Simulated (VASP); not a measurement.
Given:

```xyz
2
Lattice="2.8498 0.0000 0.0000 0.0000 2.8498 0.0000 0.0000 0.0000 2.8498" Properties=species:S:1:pos:R:3 pbc="T T T"
Al     1.5249     1.4249     1.4249
Co     0.0000     0.0000     0.0000
```

Calculation: PBE GGA, VASP's PBE PAW potentials (set 64) (plane waves; VASP). Run with 480 eV cut-off, 12×12×12 Γ-centred mesh, first-order Methfessel-Paxton smearing of 0.10 eV, potentials Al Co.

Question: Estimate the energy per atom (σ→0), pressure, largest force, band gap (on the k-mesh) with the smallest direct gap where there is one.

Answer: 
```yaml
band gap (on the k-mesh): none (metal, semimetal or under 0.01 eV)
energy per atom (σ→0): -5.976 eV/atom
pressure: 1.04 GPa
largest_force: 0.01424 Ha/bohr
```

Total energies compare only between runs with the same potentials, cut-off and functional.

The compound is CoAl in the CsCl type structure. This cell was strained or had an atom moved on purpose. The run is not spin-polarised, so no magnetic state was tried.
